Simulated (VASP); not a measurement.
Calculation: PBE GGA, VASP's PBE PAW potentials (set 64) (plane waves; VASP).

VASP ran on this input.

File KPOINTS:
```
Automatic mesh
0
Gamma
7 7 2
0 0 0
```

### INCAR
```
SYSTEM = MoTe2
PREC = Accurate
ENCUT = 500
EDIFF = 1E-6
NELM = 100
ALGO = Normal
LREAL = .FALSE.
LASPH = .TRUE.
ISMEAR = 0
SIGMA = 0.05
GGA = PE
LMAXMIX = 4
LWAVE = .FALSE.
LCHARG = .FALSE.
IBRION = 2
ISIF = 3
NSW = 40
EDIFFG = -0.02
PSTRESS = 100
```

**POSCAR**
```
MoTe2
1.0
  1.7373685836  -3.0092097515   0.0000000000
  1.7373685836   3.0092097515   0.0000000000
  0.0000000000   0.0000000000  13.5287192326
Te Mo
4 2
Direct
  0.3333330000   0.6666670000   0.8846997151
  0.6666670000   0.3333330000   0.3846997151
  0.6666670000   0.3333330000   0.1153002849
  0.3333330000   0.6666670000   0.6153002849
  0.3333330000   0.6666670000   0.2500000000
  0.6666670000   0.3333330000   0.7500000000
```

POTCAR, in this order: Te Mo_sv (PBE.64 set). Program: vasp_std.

The run wrote:

File OUTCAR:
```
 ion  position               nearest neighbor table
   1  0.333  0.667  0.885-   6 2.71   6 2.71   6 2.71   4 3.64
   2  0.667  0.333  0.385-   5 2.71   5 2.71   5 2.71   3 3.64
   3  0.667  0.333  0.115-   5 2.71   5 2.71   5 2.71   2 3.64
   4  0.333  0.667  0.615-   6 2.71   6 2.71   6 2.71   1 3.64
   5  0.333  0.667  0.250-   2 2.71   3 2.71   2 2.71   3 2.71   2 2.71   3 2.71
   6  0.667  0.333  0.750-   1 2.71   4 2.71   1 2.71   4 2.71   1 2.71   4 2.71
  LATTYP: Found a hexagonal cell.
 ALAT       =     3.4747363819
 C/A-ratio  =     3.8934519761
 Subroutine PRICEL returns:
 Original cell was already a primitive cell.
 Subroutine GETGRP returns: Found 24 space group operations
The static configuration has the point symmetry D_3d.
 The point group associated with its full space group is D_6h.
The dynamic configuration has the point symmetry D_3d.
 Subroutine INISYM returns: Found 24 space group operations
 Subroutine IBZKPT returns following result:
 Found     16 irreducible k-points:

 Following reciprocal coordinates:
            Coordinates               Weight
  0.000000  0.000000  0.000000      1.000000
  0.142857  0.000000  0.000000      6.000000
  0.285714  0.000000  0.000000      6.000000
...
```

File OSZICAR:
```
...
DAV:   5    -0.347152274363E+02    0.34386E-01   -0.39191E-01  1130   0.348E+00    0.286E+00
DAV:   6    -0.346970916367E+02    0.18136E-01   -0.17965E-01  1222   0.166E+00    0.568E-01
DAV:   7    -0.346947784388E+02    0.23132E-02   -0.39884E-02  1127   0.104E+00    0.608E-01
DAV:   8    -0.346948623520E+02   -0.83913E-04   -0.15697E-03  1205   0.204E-01    0.309E-01
DAV:   9    -0.346946321048E+02    0.23025E-03   -0.10195E-03  1163   0.179E-01    0.140E-01
DAV:  10    -0.346946274004E+02    0.47043E-05   -0.12077E-04  1257   0.491E-02    0.111E-01
DAV:  11    -0.346946215160E+02    0.58844E-05   -0.67976E-06  1004   0.112E-02    0.939E-02
DAV:  12    -0.346946162000E+02    0.53160E-05   -0.38666E-06   889   0.862E-03    0.573E-02
DAV:  13    -0.346946115400E+02    0.46601E-05   -0.11757E-05  1010   0.163E-02    0.213E-02
DAV:  14    -0.346946108261E+02    0.71387E-06   -0.10792E-06   538   0.512E-03
   2 F= -.26758757E+02 E0= -.26758757E+02  d E =0.220616E+00
       N       E                     dE             d eps       ncg     rms          rms(c)
DAV:   1    -0.385034432707E+02   -0.38088E+01   -0.63176E+01  1053   0.613E+01    0.142E+01
DAV:   2    -0.375826420460E+02    0.92080E+00   -0.45522E+01  1158   0.344E+01    0.973E+00
DAV:   3    -0.356190041609E+02    0.19636E+01   -0.10002E+01  1092   0.129E+01    0.504E+00
DAV:   4    -0.356232123903E+02   -0.42082E-02   -0.67506E-01  1209   0.310E+00    0.203E+00
DAV:   5    -0.355743227800E+02    0.48890E-01   -0.16556E-01  1089   0.247E+00    0.878E-01
DAV:   6    -0.355730595331E+02    0.12632E-02   -0.16642E-02  1378   0.625E-01    0.609E-01
DAV:   7    -0.355730955925E+02   -0.36059E-04   -0.39822E-03  1267   0.246E-01    0.223E-01
DAV:   8    -0.355730208297E+02    0.74763E-04   -0.35221E-04  1271   0.112E-01    0.151E-01
DAV:   9    -0.355730038513E+02    0.16978E-04   -0.10901E-04  1259   0.468E-02    0.415E-02
DAV:  10    -0.355730056395E+02   -0.17882E-05   -0.11838E-05  1123   0.137E-02    0.492E-02
DAV:  11    -0.355730070710E+02   -0.14316E-05   -0.68392E-07   594   0.458E-03    0.287E-02
DAV:  12    -0.355730074331E+02   -0.36211E-06   -0.51498E-07   517   0.318E-03
   3 F= -.27061892E+02 E0= -.27061892E+02  d E =-.825194E-01
       N       E                     dE             d eps       ncg     rms          rms(c)
DAV:   1    -0.355975458415E+02   -0.24539E-01   -0.29441E+00  1056   0.116E+01    0.221E+00
DAV:   2    -0.355382692422E+02    0.59277E-01   -0.66346E-01  1154   0.452E+00    0.141E+00
DAV:   3    -0.355138400219E+02    0.24429E-01   -0.15601E-01  1170   0.151E+00    0.634E-01
DAV:   4    -0.355114599598E+02    0.23801E-02   -0.11127E-02  1154   0.567E-01    0.394E-01
DAV:   5    -0.355110223955E+02    0.43756E-03   -0.61105E-03  1165   0.408E-01    0.439E-01
DAV:   6    -0.355107333352E+02    0.28906E-03   -0.42905E-03  1215   0.245E-01    0.642E-02
DAV:   7    -0.355106786300E+02    0.54705E-04   -0.47281E-04  1202   0.107E-01    0.851E-02
DAV:   8    -0.355106757948E+02    0.28352E-05   -0.31507E-05  1049   0.258E-02    0.292E-02
DAV:   9    -0.355106755823E+02    0.21252E-06   -0.33466E-06   864   0.102E-02
   4 F= -.27097585E+02 E0= -.27097585E+02  d E =-.356929E-01
       N       E                     dE             d eps       ncg     rms          rms(c)
DAV:   1    -0.354924751121E+02    0.18201E-01   -0.13996E+00  1049   0.798E+00    0.151E+00
DAV:   2    -0.354647352214E+02    0.27740E-01   -0.32624E-01  1163   0.315E+00    0.100E+00
DAV:   3    -0.354524868001E+02    0.12248E-01   -0.77586E-02  1155   0.106E+00    0.426E-01
DAV:   4    -0.354513640276E+02    0.11228E-02   -0.55176E-03  1168   0.396E-01    0.275E-01
DAV:   5    -0.354511512624E+02    0.21277E-03   -0.27880E-03  1164   0.276E-01    0.307E-01
DAV:   6    -0.354510324848E+02    0.11878E-03   -0.18696E-03  1244   0.162E-01    0.421E-02
DAV:   7    -0.354510092873E+02    0.23198E-04   -0.19653E-04  1186   0.690E-02    0.621E-02
DAV:   8    -0.354510072531E+02    0.20342E-05   -0.14122E-05  1056   0.172E-02    0.205E-02
DAV:   9    -0.354510071302E+02    0.12295E-06   -0.15721E-06   660   0.683E-03
   5 F= -.27104877E+02 E0= -.27104877E+02  d E =-.429851E-01
       N       E                     dE             d eps       ncg     rms          rms(c)
DAV:   1    -0.354675438575E+02   -0.16537E-01   -0.21877E+00  1000   0.941E+00    0.181E+00
DAV:   2    -0.354366338353E+02    0.30910E-01   -0.46427E-01  1185   0.327E+00    0.146E+00
DAV:   3    -0.354203534466E+02    0.16280E-01   -0.83753E-02  1096   0.120E+00    0.349E-01
DAV:   4    -0.354180961048E+02    0.22573E-02   -0.13512E-02  1210   0.577E-01    0.344E-01
DAV:   5    -0.354178355509E+02    0.26055E-03   -0.17336E-03  1245   0.210E-01    0.340E-01
DAV:   6    -0.354178354829E+02    0.67996E-07   -0.16163E-04  1185   0.603E-02    0.175E-01
DAV:   7    -0.354178394180E+02   -0.39351E-05   -0.61877E-05  1185   0.385E-02    0.631E-02
DAV:   8    -0.354178376021E+02    0.18159E-05   -0.98091E-06  1026   0.152E-02    0.385E-02
DAV:   9    -0.354178370366E+02    0.56550E-06   -0.51034E-07   622   0.382E-03
   6 F= -.27117232E+02 E0= -.27117232E+02  d E =-.123543E-01
       N       E                     dE             d eps       ncg     rms          rms(c)
DAV:   1    -0.354171004379E+02    0.73716E-03   -0.15025E+00  1000   0.783E+00    0.150E+00
DAV:   2    -0.353958949500E+02    0.21205E-01   -0.32009E-01  1178   0.272E+00    0.121E+00
DAV:   3    -0.353846950803E+02    0.11200E-01   -0.57160E-02  1096   0.994E-01    0.288E-01
DAV:   4    -0.353831560101E+02    0.15391E-02   -0.92456E-03  1204   0.477E-01    0.282E-01
DAV:   5    -0.353829756196E+02    0.18039E-03   -0.12152E-03  1231   0.176E-01    0.281E-01
DAV:   6    -0.353829767054E+02   -0.10858E-05   -0.11724E-04  1165   0.515E-02    0.139E-01
DAV:   7    -0.353829795221E+02   -0.28168E-05   -0.41511E-05  1185   0.320E-02    0.498E-02
DAV:   8    -0.353829781684E+02    0.13537E-05   -0.63470E-06  1009   0.124E-02    0.295E-02
DAV:   9    -0.353829777021E+02    0.46633E-06   -0.35720E-07   559   0.324E-03
   7 F= -.27120309E+02 E0= -.27120309E+02  d E =-.154311E-01
       N       E                     dE             d eps       ncg     rms          rms(c)
DAV:   1    -0.355142609700E+02   -0.13128E+00   -0.14710E+00  1006   0.903E+00    0.236E+00
DAV:   2    -0.354820563773E+02    0.32205E-01   -0.46729E-01  1115   0.375E+00    0.816E-01
DAV:   3    -0.354658878511E+02    0.16169E-01   -0.19476E-01  1130   0.168E+00    0.102E+00
DAV:   4    -0.354630086010E+02    0.28793E-02   -0.10639E-02  1097   0.538E-01    0.289E-01
DAV:   5    -0.354619138178E+02    0.10948E-02   -0.92137E-03  1183   0.508E-01    0.151E-01
DAV:   6    -0.354618066879E+02    0.10713E-03   -0.73383E-04  1239   0.131E-01    0.715E-02
DAV:   7    -0.354617836024E+02    0.23085E-04   -0.12933E-04  1113   0.658E-02    0.189E-02
DAV:   8    -0.354617813403E+02    0.22621E-05   -0.82309E-06  1014   0.159E-02    0.124E-02
DAV:   9    -0.354617810319E+02    0.30838E-06   -0.16588E-06   601   0.638E-03
   8 F= -.27116090E+02 E0= -.27116090E+02  d E =0.421846E-02
       N       E                     dE             d eps       ncg     rms          rms(c)
DAV:   1    -0.354336431540E+02    0.28138E-01   -0.76533E-01  1006   0.650E+00    0.178E+00
DAV:   2    -0.354160784024E+02    0.17565E-01   -0.22352E-01  1122   0.263E+00    0.565E-01
DAV:   3    -0.354087713939E+02    0.73070E-02   -0.94902E-02  1130   0.117E+00    0.716E-01
DAV:   4    -0.354071858673E+02    0.15855E-02   -0.58250E-03  1099   0.395E-01    0.197E-01
DAV:   5    -0.354066861093E+02    0.49976E-03   -0.46357E-03  1168   0.362E-01    0.125E-01
DAV:   6    -0.354066513770E+02    0.34732E-04   -0.56849E-04  1228   0.108E-01    0.537E-02
DAV:   7    -0.354066495583E+02    0.18187E-05   -0.90242E-05  1132   0.552E-02    0.115E-02
DAV:   8    -0.354066500937E+02   -0.53541E-06   -0.36398E-06   987   0.110E-02
   9 F= -.27121049E+02 E0= -.27121049E+02  d E =-.740613E-03
```

File OUTCAR:
```
------------------------ aborting loop because EDIFF is reached ----------------------------------------
  FORCE on cell =-STRESS in cart. coord.  units (eV):
  Direction    XX          YY          ZZ          XY          YZ          ZX
  --------------------------------------------------------------------------------------
  Total        8.3270011      8.3269924      8.2784798      0.0000000      0.0000000     -0.0000000
  in kB      100.4996632    100.4995591     99.9140537      0.0000000      0.0000000     -0.0000000
  external PRESSURE =       0.3044253 kB  Pullay stress =     100.0000000 kB
  volume of cell :      132.75
      direct lattice vectors                 reciprocal lattice vectors
     1.706868905 -2.956382135 -0.000000000     0.292934038 -0.169125633  0.000000000
     1.706868905  2.956382135 -0.000000000     0.292934038  0.169125633  0.000000000
    -0.000000000  0.000000000 13.153576778     0.000000000  0.000000000  0.076024949
 POSITION                                       TOTAL-FORCE (eV/Angst)
 -----------------------------------------------------------------------------------
      1.70687      0.98546     11.69523        -0.000000      0.000000     -0.013419
      1.70687     -0.98546      5.11844         0.000000      0.000000     -0.013419
      1.70687     -0.98546      1.45835         0.000000      0.000000      0.013419
      1.70687      0.98546      8.03514        -0.000000      0.000000      0.013419
      1.70687      0.98546      3.28839         0.000000     -0.000000      0.000000
      1.70687     -0.98546      9.86518        -0.000000      0.000000      0.000000
 -----------------------------------------------------------------------------------
    total drift:                               -0.000218      0.001560     -0.000025
  FREE ENERGIE OF THE ION-ELECTRON SYSTEM (eV)
  ---------------------------------------------------
  free  energy   TOTEN  =       -35.4066500937 eV

  energy  without entropy=      -35.4066500936  energy(sigma->0) =      -35.40665009
  enthalpy is  TOTEN    =       -27.1210491349 eV   P V=        8.2856009588

 reached required accuracy - stopping structural energy minimisation
```
(Selected blocks of OUTCAR.)

### CONTCAR
```
MoTe2
   1.00000000000000
     1.7068689053929638   -2.9563821354232060   -0.0000000000000000
     1.7068689053929638    2.9563821354232060   -0.0000000000000000
    -0.0000000000000000    0.0000000000000000   13.1535767784054034
  Te              Mo
     4     2
Direct
     0.3333330000000032    0.6666669999999968    0.8891291001303863
     0.6666669999999968    0.3333330000000032    0.3891291001303863
     0.6666669999999968    0.3333330000000032    0.1108708998696138
     0.3333330000000032    0.6666669999999968    0.6108708998696137
     0.3333330000000032    0.6666669999999968    0.2500000000000000
     0.6666669999999968    0.3333330000000032    0.7500000000000000
```

File OUTCAR:
```
 val. band max:       10.1368374747   @ k =   0.0000   0.0000   0.0000

 cond. band min:      10.5441674113   @ k =   0.2857   0.1429   0.0000


 Fermi energy:        10.3328495187

 k-point     1 :       0.0000    0.0000    0.0000
  band No.  band energies     occupation
      1     -50.9024      2.00000
      2     -50.9024      2.00000
      3     -25.1269      2.00000
      4     -25.1268      2.00000
      5     -24.9249      2.00000
      6     -24.9249      2.00000
      7     -24.9249      2.00000
      8     -24.9249      2.00000
      9      -3.8850      2.00000
     10      -3.1637      2.00000
     11      -3.1112      2.00000
     12      -2.0281      2.00000
     13       3.2174      2.00000
     14       5.3556      2.00000
     15       5.9682      2.00000
     16       8.0944      2.00000
     17       8.0944      2.00000
     18       8.1294      2.00000
     19       8.1294      2.00000
     20       8.4269      2.00000
     21       8.8893      2.00000
     22       8.8893      2.00000
     23       8.9699      2.00000
     24       8.9699      2.00000
     25      10.0149      2.00000
     26      10.1368      2.00000
     27      12.9115      0.00000
     28      12.9115      0.00000
     29      13.0564      0.00000
     30      13.0564      0.00000
     31      13.2294      0.00000

 k-point     2 :       0.1429    0.0000    0.0000
  band No.  band energies     occupation
      1     -50.8996      2.00000
      2     -50.8996      2.00000
      3     -25.1193      2.00000
      4     -25.1193      2.00000
      5     -24.9592      2.00000
      6     -24.9592      2.00000
      7     -24.9329      2.00000
      8     -24.9329      2.00000
      9      -3.5618      2.00000
     10      -2.9061      2.00000
     11      -2.7959      2.00000
     12      -1.8243      2.00000
     13       3.5675      2.00000
     14       5.6748      2.00000
     15       5.8697      2.00000
     16       7.3961      2.00000
     17       7.5222      2.00000
...
```

Energy and stress use the plane-wave basis of the starting cell. Without a dispersion term in the relaxation, distances and binding between the weakly bound layers, chains or molecules are unreliable, and so is what depends on them. Unless said otherwise, spin-orbit coupling is left out, though it shifts the bands of the heavy elements here.

The compound is MoTe2 in the 2H layered structure. This run relaxes it under an external pressure of 10 GPa. Symmetry was kept, so distortions that lower it aren't found.
